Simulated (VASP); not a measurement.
All values below come from PW91 GGA, VASP's PBE PAW potentials (set 64) (plane waves; VASP).

VASP ran on this input.

INCAR:
```
# general
SYSTEM  = TlCl
PREC    = Accurate
ENCUT   = 520
LREAL   = .FALSE.
LASPH   = .TRUE.   # aspherical one-centre terms

# electronic loop
EDIFF   = 1E-7   # SCF stop (eV)
NELM    = 100
ALGO    = Normal
LMAXMIX = 4

# smearing
ISMEAR  = 0   # Gaussian
SIGMA   = 0.05

# functional
GGA     = 91

# ions
ISIF    = 2

# output
LWAVE   = .FALSE.
LCHARG  = .FALSE.
```

POSCAR:
```
TlCl
1
    3.8794306991     0.0000000000     0.0000000000
    0.0000000000     3.8794306991     0.0000000000
    0.0000000000     0.0000000000     3.8794306991
Tl Cl
1 1
Direct
  0.0000000000   0.0000000000   0.0000000000
  0.5000000000   0.5000000000   0.5000000000
```

### KPOINTS
```
Automatic mesh
0
Gamma
7 7 7
0 0 0
```

POTCAR, in this order: Tl_d Cl (PBE.64 set). Program: vasp_std.

Output

File OUTCAR:
```
 ion  position               nearest neighbor table
   1  0.000  0.000  0.000-   2 3.36   2 3.36   2 3.36   2 3.36   2 3.36   2 3.36   2 3.36   2 3.36
  LATTYP: Found a simple cubic cell.
 ALAT       =     3.8794306991
 Subroutine PRICEL returns:
 Original cell was already a primitive cell.
 Subroutine GETGRP returns: Found 48 space group operations
The static configuration has the point symmetry O_h .
The dynamic configuration has the point symmetry O_h .
 Subroutine INISYM returns: Found 48 space group operations
 Subroutine IBZKPT returns following result:
 Found     20 irreducible k-points:

 Following reciprocal coordinates:
            Coordinates               Weight
  0.000000  0.000000  0.000000      1.000000
  0.142857  0.000000  0.000000      6.000000
  0.285714  0.000000  0.000000      6.000000
  0.428571  0.000000  0.000000      6.000000
  0.142857  0.142857  0.000000     12.000000
  0.285714  0.142857  0.000000     24.000000
  0.428571  0.142857  0.000000     24.000000
  0.285714  0.285714  0.000000     12.000000
  0.428571  0.285714  0.000000     24.000000
  0.428571  0.428571  0.000000     12.000000
  0.142857  0.142857  0.142857      8.000000
  0.285714  0.142857  0.142857     24.000000
  0.428571  0.142857  0.142857     24.000000
  0.285714  0.285714  0.142857     24.000000
  0.428571  0.285714  0.142857     48.000000
  0.428571  0.428571  0.142857     24.000000
  0.285714  0.285714  0.285714      8.000000
  0.428571  0.285714  0.285714     24.000000
  0.428571  0.428571  0.285714     24.000000
  0.428571  0.428571  0.428571      8.000000
   k-points           NKPTS =     20   k-points in BZ     NKDIM =     20   number of bands    NBANDS=     14
   number of dos      NEDOS =    301   number of ions     NIONS =      2
   total plane-waves  NPLWV =  27000
   dimension x,y,z NGX =    30 NGY =   30 NGZ =   30
   dimension x,y,z NGXF=    60 NGYF=   60 NGZF=   60
   ions per type =               1   1
   PREC   = accura    normal or accurate (medium, high low for compatibility)
   ISTART =      0    job   : 0-new  1-cont  2-samecut
   ICHARG =      2    charge: 1-file 2-atom 10-const
   ISPIN  =      1    spin polarized calculation?
   LNONCOLLINEAR =      F non collinear calculations
   LSORBIT =      F    spin-orbit coupling
   INIWAV =      1    electr: 0-lowe 1-rand  2-diag
   ENCUT  =  520.0 eV  38.22 Ry    6.18 a.u.   7.21  7.21  7.21*2*pi/ulx,y,z
   NELM   =    100;   NELMIN=  2; NELMDL= -5     # of ELM steps
   EDIFF  = 0.1E-06   stopping-criterion for ELM
   LREAL  =      F    real-space projection
   NLSPLINE    = F    spline interpolate recip. space projectors
   LMAXMIX     =    4 max onsite mixed and CHGCAR
   VOSKOWN=      0    Vosko Wilk Nusair interpolation
   EDIFFG = 0.1E-05   stopping-criterion for IOM
   NSW    =      0    number of steps for IOM
   NBLOCK =      1;   KBLOCK =      1    inner block; outer block
   IBRION =     -1    ionic relax: 0-MD 1-quasi-New 2-CG
   NFREE  =      0    steps in history (QN), initial steepest desc. (CG)
   ISIF   =      2    stress and relaxation
   ISYM   =      2    0-nonsym 1-usesym 2-fastsym
   TEIN   =    0.0    initial temperature
   TEBEG  =    0.0;   TEEND  =   0.0 temperature during run
   SMASS  =  -3.00    Nose mass-parameter (am)
   PSTRESS=    0.0 pullay stress
   NELECT =      20.0000    total number of electrons
   EFERMI =   0.00;   METHOD = LEGACY
   ISMEAR =     0;   SIGMA  =   0.05  broadening in eV -4-tet -1-fermi 0-gaus
   IALGO  =     38    algorithm
   LDIAG  =      T    sub-space diagonalisation (order eigenvalues)
   IMIX   =      4    mixing-type and parameters
     AMIX     =   0.40;   BMIX     =  1.00
     AMIX_MAG =   1.60;   BMIX_MAG =  1.00
     AMIN     =   0.10
...
```

### OSZICAR
```
       N       E                     dE             d eps       ncg     rms          rms(c)
DAV:   1     0.101378912798E+03    0.10138E+03   -0.10141E+04   568   0.126E+03
DAV:   2    -0.213652433341E+01   -0.10352E+03   -0.10097E+03   716   0.257E+02
DAV:   3    -0.650296418115E+01   -0.43664E+01   -0.43595E+01   590   0.481E+01
DAV:   4    -0.653614958749E+01   -0.33185E-01   -0.33183E-01   704   0.512E+00
DAV:   5    -0.653660633469E+01   -0.45675E-03   -0.45675E-03   650   0.573E-01    0.297E+00
DAV:   6    -0.610250585380E+01    0.43410E+00   -0.88264E-01   638   0.588E+00    0.187E+00
DAV:   7    -0.607224077712E+01    0.30265E-01   -0.17597E-01   596   0.232E+00    0.122E+00
DAV:   8    -0.607101258310E+01    0.12282E-02   -0.24595E-02   614   0.119E+00    0.195E-01
DAV:   9    -0.607054188910E+01    0.47069E-03   -0.25214E-03   680   0.287E-01    0.108E-01
DAV:  10    -0.607075878051E+01   -0.21689E-03   -0.52282E-04   608   0.132E-01    0.327E-02
DAV:  11    -0.607075795612E+01    0.82439E-06   -0.18164E-05   718   0.330E-02    0.984E-03
DAV:  12    -0.607075842867E+01   -0.47256E-06   -0.21256E-06   626   0.117E-02    0.250E-03
DAV:  13    -0.607075843347E+01   -0.47939E-08   -0.25995E-07   486   0.335E-03
   1 F= -.60707584E+01 E0= -.60707584E+01  d E =-.909159E-11
```

File OUTCAR:
```
------------------------ aborting loop because EDIFF is reached ----------------------------------------
  FORCE on cell =-STRESS in cart. coord.  units (eV):
  Direction    XX          YY          ZZ          XY          YZ          ZX
  --------------------------------------------------------------------------------------
  Total        0.0133203      0.0133203      0.0133203      0.0000000     -0.0000000     -0.0000000
  in kB        0.3655268      0.3655268      0.3655268      0.0000000     -0.0000000     -0.0000000
  external PRESSURE =       0.3655268 kB  Pullay stress =       0.0000000 kB
  volume of cell :       58.39
      direct lattice vectors                 reciprocal lattice vectors
     3.879430699  0.000000000  0.000000000     0.257769781  0.000000000  0.000000000
     0.000000000  3.879430699  0.000000000     0.000000000  0.257769781  0.000000000
     0.000000000  0.000000000  3.879430699     0.000000000  0.000000000  0.257769781
  FREE ENERGIE OF THE ION-ELECTRON SYSTEM (eV)
  ---------------------------------------------------
  free  energy   TOTEN  =        -6.0707584335 eV

  energy  without entropy=       -6.0707584335  energy(sigma->0) =       -6.07075843
```
(Selected blocks of OUTCAR.)

The compound is TlCl in the CsCl type structure. It was relaxed first.
